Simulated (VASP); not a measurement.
Method: vdW-DF-cx, VASP's PBE PAW potentials (set 64) (plane waves; VASP 6.6.1).

The input files of a VASP run:

### KPOINTS
```
K-points
0
G
  8 8 8
0 0 0
```

INCAR:
```
# general
SYSTEM   = YN
PREC     = Accurate
ENCUT    = 520
LREAL    = F
LASPH    = T

# electronic loop
EDIFF    = 1E-6
NELM     = 100
ALGO     = Normal
LMAXMIX  = 4

# smearing
ISMEAR   = 0
SIGMA    = 0.05

# functional
GGA      = CX
LUSE_VDW = T
AGGAC    = 0.0

# ions
IBRION   = 2
NSW      = 60
ISIF     = 3
EDIFFG   = -0.01

# output
LWAVE    = F
LCHARG   = F
```

File POSCAR:
```
YN
1.0
  0.0000000000   2.4400000000   2.4400000000
  2.4400000000   0.0000000000   2.4400000000
  2.4400000000   2.4400000000   0.0000000000
Y N
1 1
Cartesian
  0.0000000000   0.0000000000   0.0000000000
  2.4400000000   2.4400000000   2.4400000000
```

POTCAR, in this order: Y_sv N (PBE.64 set). Program: vasp_std.

The run wrote:

### OUTCAR
```
 ion  position               nearest neighbor table
   1  0.000  0.000  0.000-   2 2.44   2 2.44   2 2.44   2 2.44   2 2.44   2 2.44
   2  0.500  0.500  0.500-   1 2.44   1 2.44   1 2.44   1 2.44   1 2.44   1 2.44
  LATTYP: Found a face centered cubic cell.
 ALAT       =     4.8800000000
 Subroutine PRICEL returns:
 Original cell was already a primitive cell.
 Subroutine GETGRP returns: Found 48 space group operations
The static configuration has the point symmetry O_h .
The dynamic configuration has the point symmetry O_h .
 Subroutine INISYM returns: Found 48 space group operations
 Subroutine IBZKPT returns following result:
 Found     29 irreducible k-points:

 Following reciprocal coordinates:
            Coordinates               Weight
  0.000000  0.000000  0.000000      1.000000
  0.125000  0.000000  0.000000      8.000000
  0.250000  0.000000  0.000000      8.000000
  0.375000  0.000000  0.000000      8.000000
  0.500000  0.000000  0.000000      4.000000
  0.125000  0.125000  0.000000      6.000000
  0.250000  0.125000  0.000000     24.000000
  0.375000  0.125000  0.000000     24.000000
  0.500000  0.125000  0.000000     24.000000
 -0.375000  0.125000  0.000000     24.000000
 -0.250000  0.125000  0.000000     24.000000
 -0.125000  0.125000  0.000000     12.000000
  0.250000  0.250000  0.000000      6.000000
  0.375000  0.250000  0.000000     24.000000
  0.500000  0.250000  0.000000     24.000000
 -0.375000  0.250000  0.000000     24.000000
 -0.250000  0.250000  0.000000     12.000000
  0.375000  0.375000  0.000000      6.000000
  0.500000  0.375000  0.000000     24.000000
 -0.375000  0.375000  0.000000     12.000000
  0.500000  0.500000  0.000000      3.000000
  0.375000  0.250000  0.125000     24.000000
  0.500000  0.250000  0.125000     48.000000
 -0.375000  0.250000  0.125000     24.000000
...
```

OSZICAR:
```
       N       E                     dE             d eps       ncg     rms          rms(c)
DAV:   1     0.609249907784E+02    0.60925E+02   -0.88765E+03   704   0.135E+03
DAV:   2    -0.149902150652E+02   -0.75915E+02   -0.69148E+02   872   0.259E+02
DAV:   3    -0.183736296704E+02   -0.33834E+01   -0.33598E+01   904   0.490E+01
DAV:   4    -0.184919407875E+02   -0.11831E+00   -0.11828E+00   884   0.914E+00
DAV:   5    -0.184944534926E+02   -0.25127E-02   -0.25126E-02   904   0.109E+00    0.322E+01
DAV:   6    -0.151628169651E+02    0.33316E+01   -0.16936E+01   820   0.298E+01    0.328E+01
DAV:   7    -0.149999412462E+02    0.16288E+00   -0.12756E+00   844   0.857E+00    0.242E+01
DAV:   8    -0.149868304803E+02    0.13111E-01   -0.27591E-01   848   0.504E+00    0.853E+00
DAV:   9    -0.149752068331E+02    0.11624E-01   -0.41673E-02   864   0.179E+00    0.768E-01
DAV:  10    -0.149753416136E+02   -0.13478E-03   -0.57450E-04   888   0.249E-01    0.639E-01
DAV:  11    -0.149755444764E+02   -0.20286E-03   -0.72368E-04   780   0.301E-01    0.856E-02
DAV:  12    -0.149755420866E+02    0.23899E-05   -0.73315E-05   840   0.767E-02    0.109E-01
DAV:  13    -0.149755415329E+02    0.55364E-06   -0.49939E-06   940   0.190E-02
   1 F= -.14975542E+02 E0= -.14975520E+02  d E =-.149755E+02
       N       E                     dE             d eps       ncg     rms          rms(c)
DAV:   1    -0.150081913716E+02   -0.32649E-01   -0.72616E-01   960   0.737E+00    0.199E+00
DAV:   2    -0.149796930937E+02    0.28498E-01   -0.57716E-02   832   0.210E+00    0.790E-01
DAV:   3    -0.149737545633E+02    0.59385E-02   -0.32612E-02  1076   0.124E+00    0.908E-01
DAV:   4    -0.149738763929E+02   -0.12183E-03   -0.28889E-03   952   0.401E-01    0.599E-01
DAV:   5    -0.149749015193E+02   -0.10251E-02   -0.14279E-03  1124   0.217E-01    0.593E-02
DAV:   6    -0.149749169365E+02   -0.15417E-04   -0.15037E-04  1020   0.955E-02    0.587E-02
DAV:   7    -0.149749429297E+02   -0.25993E-04   -0.27070E-05   996   0.496E-02    0.340E-03
DAV:   8    -0.149749426636E+02    0.26611E-06   -0.17205E-06   604   0.101E-02
   2 F= -.14974943E+02 E0= -.14974890E+02  d E =0.598869E-03
       N       E                     dE             d eps       ncg     rms          rms(c)
DAV:   1    -0.149867196294E+02   -0.11777E-01   -0.22000E-01   964   0.405E+00    0.109E+00
DAV:   2    -0.149780206609E+02    0.86990E-02   -0.17815E-02   852   0.118E+00    0.453E-01
DAV:   3    -0.149762504742E+02    0.17702E-02   -0.10831E-02  1052   0.689E-01    0.501E-01
DAV:   4    -0.149763356957E+02   -0.85221E-04   -0.66576E-04   940   0.195E-01    0.336E-01
DAV:   5    -0.149766518675E+02   -0.31617E-03   -0.41770E-04  1124   0.123E-01    0.330E-02
DAV:   6    -0.149766593593E+02   -0.74917E-05   -0.51991E-05  1052   0.544E-02    0.320E-02
DAV:   7    -0.149766631207E+02   -0.37614E-05   -0.71215E-06   876   0.277E-02    0.206E-03
DAV:   8    -0.149766632933E+02   -0.17265E-06   -0.48427E-07   440   0.570E-03
   3 F= -.14976663E+02 E0= -.14976630E+02  d E =-.112176E-02
```

**OUTCAR**
```
------------------------ aborting loop because EDIFF is reached ----------------------------------------
  FORCE on cell =-STRESS in cart. coord.  units (eV):
  Direction    XX          YY          ZZ          XY          YZ          ZX
  --------------------------------------------------------------------------------------
  Total       -0.0015610     -0.0015610     -0.0015610     -0.0000000     -0.0000000      0.0000000
  in kB       -0.0868238     -0.0868238     -0.0868238     -0.0000000     -0.0000000      0.0000000
  external PRESSURE =      -0.0868238 kB  Pullay stress =       0.0000000 kB
  volume of cell :       28.81
      direct lattice vectors                 reciprocal lattice vectors
     0.000000000  2.433032442  2.433032442    -0.205504864  0.205504864  0.205504864
     2.433032442  0.000000000  2.433032442     0.205504864 -0.205504864  0.205504864
     2.433032442  2.433032442 -0.000000000     0.205504864  0.205504864 -0.205504864
 POSITION                                       TOTAL-FORCE (eV/Angst)
 -----------------------------------------------------------------------------------
      0.00000      0.00000     -0.00000         0.000000     -0.000000     -0.000000
      2.43303      2.43303      2.43303        -0.000000      0.000000      0.000000
 -----------------------------------------------------------------------------------
    total drift:                                0.000000      0.000000      0.000000
  FREE ENERGIE OF THE ION-ELECTRON SYSTEM (eV)
  ---------------------------------------------------
  free  energy   TOTEN  =       -14.9766632933 eV

  energy  without entropy=      -14.9765970329  energy(sigma->0) =      -14.97663016

 reached required accuracy - stopping structural energy minimisation
```
(Selected blocks of OUTCAR.)

File CONTCAR:
```
YN
   1.00000000000000
     0.0000000000000000    2.4330324422820726    2.4330324422820726
     2.4330324422820726    0.0000000000000000    2.4330324422820726
     2.4330324422820726    2.4330324422820726   -0.0000000000000000
  Y               N
     1     1
Direct
     0.0000000000000000    0.0000000000000000    0.0000000000000000
     0.5000000000000000    0.5000000000000000    0.5000000000000000
```

The compound is YN in the rock salt structure. This run relaxes it. Symmetry was kept, so distortions that lower it aren't found.
